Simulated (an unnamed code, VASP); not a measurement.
# W (W(100), 5 layers): VASP beside the unnamed code, part 2 of 2

One calculation is typed for both programs; each brings its own data sets. How far apart do they land? Of the first pair: The structure shown is the start of the unnamed-code relaxation below; VASP solves that cell, so the two are compared at the walk's first step.

VASP 6.6.1 and the unnamed code.

So far: The structure; the unnamed code: relaxation, PBE; VASP: single point, PBE, start cell, pair 1.

### Step 3. VASP: single point, PBE, start cell, pair 1 (continued)

Level of this step: PBE; plane waves and PAW (W) (VASP).

Numbers of over 12 decimals in the logs are rounded to 6 here.

From OUTCAR (step 3):

```text
ion  position               nearest neighbor table
   1  0.000  0.000  0.358-   2 2.74   2 2.74   2 2.74   2 2.74   3 3.16
   2  0.500  0.500  0.429-   1 2.74   1 2.74   1 2.74   1 2.74   3 2.74   3 2.74   3 2.74   3 2.74
                             4 3.16
   3  0.000  0.000  0.500-   2 2.74   4 2.74   2 2.74   4 2.74   2 2.74   4 2.74   2 2.74   4 2.74
                             1 3.16   5 3.16
   4  0.500  0.500  0.571-   5 2.74   5 2.74   5 2.74   5 2.74   3 2.74   3 2.74   3 2.74   3 2.74
                             2 3.16
   5  0.000  0.000  0.642-   4 2.74   4 2.74   4 2.74   4 2.74   3 3.16

  LATTYP: Found a simple tetragonal cell.
 ALAT       =     3.1600000000
 C/A-ratio  =     7.0632911392

 Subroutine GETGRP returns: Found 16 space group operations
 (whereof 16 operations were pure point group operations)

The static configuration has the point symmetry D_4h.

 Found     15 irreducible k-points:

   k-points           NKPTS =     15   k-points in BZ     NKDIM =     15   number of bands    NBANDS=     21

   dimension x,y,z NGX =    24 NGY =   24 NGZ =  168
   dimension x,y,z NGXF=    48 NGYF=   48 NGZF=  336

   ENCUT  =  520.0 eV  38.22 Ry    6.18 a.u.   5.88  5.88 41.50*2*pi/ulx,y,z

   NELECT =      30.0000    total number of electrons

 k-points in reciprocal lattice and weights: Automatic mesh
   0.00000000  0.00000000  0.00000000       0.016
   0.12500000  0.00000000  0.00000000       0.062
   0.25000000  0.00000000  0.00000000       0.062
   0.37500000  0.00000000  0.00000000       0.062
   0.50000000  0.00000000  0.00000000       0.031
   0.12500000  0.12500000  0.00000000       0.062
   0.25000000  0.12500000  0.00000000       0.125
   0.37500000  0.12500000  0.00000000       0.125
   0.50000000  0.12500000  0.00000000       0.062
[...]
0.50000000  0.37500000  0.00000000       0.062
   0.50000000  0.50000000  0.00000000       0.016

 dipolmoment           0.000000      0.000000     -0.000000 electrons x Angstroem

 average (electrostatic) potential at core
       1 -45.5962       2 -45.4347       3 -45.6281       4 -45.4347       5 -45.5962

 E-fermi :   0.1022

 k-point     1 :       0.0000    0.0000    0.0000
  band No.  band energies     occupation
    ...
     12      -0.6007      1.99823
     13      -0.6007      1.99823
     14      -0.2577      1.94675
     15      -0.1682      1.87450
     16      -0.1320      1.82466
     17       0.2382      0.40845
     18       0.2382      0.40845
     19       0.4863      0.04204
     20       1.6572      0.00000
     21       1.8652      0.00000

 k-point     2 :       0.1250    0.0000    0.0000
  band No.  band energies     occupation
    ...
     13      -0.5186      1.99598
     14      -0.3289      1.97352
     15      -0.2733      1.95428
     16       0.0483      1.26340
     17       0.1894      0.58954
     18       0.9997      0.00025
     19       1.0355      0.00018
     20       1.1609      0.00005
     21       1.4127      0.00000

 k-point     3 :       0.2500    0.0000    0.0000
  band No.  band energies     occupation
    ...
     11      -1.4376      2.00000
     12      -0.9151      1.99992
     13      -0.8206      1.99980
     14      -0.7157      1.99944
     15      -0.5837      1.99790
     16       0.7023      0.00494
     17       0.8279      0.00141
     18       0.8332      0.00134
     19       1.2568      0.00002
     20       1.2748      0.00002
    ...

  Total       -7.7588853     -7.7588853     -4.8588374      0.0000000      0.0000000      0.0000000
  in kB      -55.7752545    -55.7752545    -34.9280703      0.0000000      0.0000000      0.0000000
  external PRESSURE =     -48.8261931 kB  Pullay stress =       0.0000000 kB

  energy-cutoff  :      520.00
  volume of cell :      222.88
      direct lattice vectors                 reciprocal lattice vectors
     3.160000000  0.000000000  0.000000000     0.316455696  0.000000000  0.000000000
     0.000000000  3.160000000  0.000000000     0.000000000  0.316455696  0.000000000
     0.000000000  0.000000000 22.320000000     0.000000000  0.000000000  0.044802867

 POSITION                                       TOTAL-FORCE (eV/Angst)
 -----------------------------------------------------------------------------------
      0.00000      0.00000      8.00000        -0.000000     -0.000000      1.593018
      1.58000      1.58000      9.58000         0.000000     -0.000000     -1.662802
      0.00000      0.00000     11.16000        -0.000000     -0.000000     -0.000000
      1.58000      1.58000     12.74000        -0.000000      0.000000      1.662802
      0.00000      0.00000     14.32000        -0.000000     -0.000000     -1.593018
 -----------------------------------------------------------------------------------
    total drift:                                0.000000      0.000000     -0.000000

  FREE ENERGIE OF THE ION-ELECTRON SYSTEM (eV)
  ---------------------------------------------------
  free  energy   TOTEN  =       -59.8634871531 eV

  energy  without entropy=      -59.6805528458  energy(sigma->0) =      -59.77202000

 vacuum level on the upper side and lower side of the slab         4.359         4.359

 total charge
# of ion       s       p       d       tot
------------------------------------------
    1        0.634   0.391   3.978   5.003
    2        0.684   0.687   4.167   5.538
    3        0.679   0.703   4.172   5.554
    4        0.684   0.687   4.167   5.538
    5        0.634   0.391   3.978   5.003
--------------------------------------------------
tot          3.316   2.858  20.462  26.636

[... 3 further parts left out ...]
```

### Step 4. Side by side

Known differences besides the potentials themselves: the data sets hold 70 valence electrons in the unnamed code (on its default PAW (the set named soft_2) files) and 30 in VASP; the cutoff is 420 eV in the unnamed code and 520 eV in VASP. Total energies have different zeros and are not compared.

Forces (eV/Å; atoms numbered as in POSCAR):

| atom | unnamed code x, y, z | VASP x, y, z |
| --- | --- | --- |
| W1 | 0.000, 0.000, 1.359 | 0.000, 0.000, 1.593 |
| W2 | 0.000, 0.000, -1.640 | 0.000, 0.000, -1.663 |
| W3 | 0.000, 0.000, 0.000 | 0.000, 0.000, 0.000 |
| W4 | 0.000, 0.000, 1.640 | 0.000, 0.000, 1.663 |
| W5 | 0.000, 0.000, -1.359 | 0.000, 0.000, -1.593 |

The forces differ by 86 meV/Å r.m.s., which is 10.2 % of the r.m.s. force of 0.841 eV/Å (both taken over all components). Where the cell holds vacuum, a pressure given here is an average over it and none of the material.

### Step 5. The unnamed code: relaxation, PBE

This run makes the geometry at which the two programs are then compared.

The structure compared here is the end of the unnamed-code relaxation.

This is the run of step 2 again, met here at its other cell.

### Step 6. VASP: single point, PBE, relaxed atoms in a fixed cell, pair 2

The same cell, functional, mesh and smearing now go to VASP, with its own data sets.

Contents of INCAR:

```
SYSTEM = W
PREC = Accurate
ENCUT = 520
EDIFF = 1E-06
NELM = 120
ISMEAR = -1
SIGMA = 0.1
LREAL = .FALSE.
ALGO = Normal
GGA = PE
NBANDS = 21
LASPH = .TRUE.
LORBIT = 11
LWAVE = .FALSE.
LCHARG = .FALSE.
ISIF = 2
LDIPOL = .TRUE.
IDIPOL = 3
DIPOL = 0.5 0.5 0.5
LVHAR = .TRUE.
GGA_COMPAT = .FALSE.
NELMDL = -8
KPAR = 2
```

Contents of POSCAR:

```
W
1.0
    3.1600000000      0.0000000000      0.0000000000
    0.0000000000      3.1600000000      0.0000000000
    0.0000000000      0.0000000000     22.3200000000
W
5
Direct
    0.0000000000      0.0000000000      0.3584229391
    0.5000000000      0.5000000000      0.4292114695
    0.0000000000      0.0000000000      0.5000000000
    0.5000000000      0.5000000000      0.5736681527
    0.0000000000      0.0000000000      0.6376470614
```

Contents of KPOINTS:

```
Automatic mesh
0
Gamma
8 8 1
0 0 0
```

The projector-augmented-wave data sets are W (PBE family, release 64).

Run with:

```console
mpirun -np 2 vasp_std
```

Output:

```text
[... set-up lines as in an earlier step ...]
 entering main loop
       N       E                     dE             d eps       ncg     rms          rms(c)
DAV:   1     0.147506620526E+03    0.14751E+03   -0.11007E+04   630   0.111E+03
DAV:   2    -0.450724129435E+02   -0.19258E+03   -0.18163E+03   941   0.241E+02
DAV:   3    -0.635895496202E+02   -0.18517E+02   -0.17496E+02   780   0.713E+01
DAV:   4    -0.649231783619E+02   -0.13336E+01   -0.12647E+01  1092   0.164E+01
[...]
DAV:  33    -0.600108673896E+02   -0.33260E-05   -0.42650E-07   514   0.347E-03    0.164E-03
DAV:  34    -0.600108696420E+02   -0.22524E-05   -0.30157E-07   478   0.229E-03    0.854E-04
DAV:  35    -0.600108703107E+02   -0.66874E-06   -0.10116E-07   450   0.192E-03
   1 F= -.60010870E+02 E0= -.59923511E+02  d E =-.174719E+00
```

Parts of OUTCAR (step 6):

```text
  Total       -6.1300980     -6.1300980     -3.3818807      0.0000000      0.0000000      0.0000000
  in kB      -44.0666099    -44.0666099    -24.3108708      0.0000000      0.0000000      0.0000000
  external PRESSURE =     -37.4813635 kB  Pullay stress =       0.0000000 kB

 POSITION                                       TOTAL-FORCE (eV/Angst)
 -----------------------------------------------------------------------------------
      0.00000      0.00000      8.00000        -0.000000     -0.000000      1.418165
      1.58000      1.58000      9.58000        -0.000000      0.000000     -1.167492
      0.00000      0.00000     11.16000         0.000000     -0.000000     -0.084325
      1.58000      1.58000     12.80427        -0.000000      0.000000      0.133810
      0.00000      0.00000     14.23228        -0.000000      0.000000     -0.300158
 -----------------------------------------------------------------------------------
    total drift:                                0.000000      0.000000     -0.000040

  FREE ENERGIE OF THE ION-ELECTRON SYSTEM (eV)
  ---------------------------------------------------
  free  energy   TOTEN  =       -60.0108703107 eV

  energy  without entropy=      -59.8361516566  energy(sigma->0) =      -59.92351098

[... 2 parts as in an earlier step ...]

[... 1 further part left out ...]
[key lines of the parts left out:]
E-fermi :   0.1367
```

### Step 7. Comparison

What differs besides the data sets and the points named for the pairs above, as far as they apply: the data sets hold 70 valence electrons in the unnamed code (on its default PAW (the set named soft_2) files) and 30 in VASP. Total energies have different zeros and are not compared.

The two programs side by side:

| quantity | unnamed code | VASP | difference |
| --- | --- | --- | --- |
| work function, lower of the two faces (eV) | 4.13 | 4.14 | -0.01 |
| work function, higher of the two faces (eV) | 4.25 | 4.27 | -0.02 |

Forces (eV/Å; atoms numbered as in POSCAR):

| atom | unnamed code x, y, z | VASP x, y, z |
| --- | --- | --- |
| W1 | 0.000, 0.000, 1.184 | 0.000, 0.000, 1.418 |
| W2 | 0.000, 0.000, -1.150 | 0.000, 0.000, -1.167 |
| W3 | 0.000, 0.000, -0.043 | 0.000, 0.000, -0.084 |
| W4 | 0.000, 0.000, 0.008 | 0.000, 0.000, 0.134 |
| W5 | 0.000, 0.000, 0.001 | 0.000, 0.000, -0.300 |

The forces differ by 104 meV/Å r.m.s., which is 21.6 % of the r.m.s. force of 0.482 eV/Å (both taken over all components). Where the cell holds vacuum, a pressure given here is an average over it and none of the material.

### Step 8. Outcome

```json
{
  "r.m.s. force difference (single point, PBE, start cell, pair 1)": "10 % of the r.m.s. force",
  "r.m.s. force difference (single point, PBE, relaxed atoms in a fixed cell, pair 2)": "22 % of the r.m.s. force"
}
```

The r.m.s. force difference is 22 % of the r.m.s. force (single point, PBE, relaxed atoms in a fixed cell, pair 2), beyond the 3 % picked in this series as the mark of a large difference. The data sets hold unlike numbers of valence electrons (70 in the unnamed code and 30 in VASP), so part of the differences may come from the potentials. What causes the difference of the single point, PBE, start cell, pair 1 pair stays open here. What causes the difference of the single point, PBE, relaxed atoms in a fixed cell, pair 2 pair stays open here. How closely two codes agree says nothing of how well the functional describes the real material.

[Lines on the potential files, build, host, timing and source positions are cut from VASP's logs without a mark.]

[Logs are printed without paths, hosts, clocks, repeated set-up lines and the standing remarks that a program may print on its own settings, such as how far it seeks lower states.]

[Hosts, paths, dates, database ids (printed as entryN), source tags and the programs' standing remarks are cut or masked in the printed files.]

[VASP runs that did not converge can be left out without a line of their own.]
